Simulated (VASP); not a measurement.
A convergence study with VASP on AgI (wurtzite): one setting is varied, all else stays as given below, so the limit is that of these other settings.

```
AgI
1.0
    2.29500    -3.97506     0.00000
    2.29500     3.97506     0.00000
    0.00000     0.00000     7.51000
Ag I
2 2
Cartesian
  2.29500  -1.32502   3.75500
  2.29500   1.32502   0.00000
  2.29500  -1.32502   6.57125
  2.29500   1.32502   2.81625
```

All values below come from PBE GGA, VASP's PBE PAW potentials (set 64) (plane waves; VASP). The tightest run used: 550 eV cut-off, 14×14×9 Γ-centred mesh, tetrahedra with Blöchl corrections, potentials Ag I.

```tsv
setting	E (eV/atom)	pressure (GPa)	irreducible k-points
3×3×2 mesh	-2.3588	2.09	6
4×4×3 mesh	-2.3790	1.86	8
5×5×3 mesh	-2.3827	1.81	10
```

Question: These are the cheaper rows. Estimate the results at 14×14×9 mesh.

Answer: 
```csv
quantity,tightest run
E (eV/atom),-2.3840
pressure (GPa),1.78
```

The compound is AgI in the wurtzite structure. The cell was not relaxed at this level.
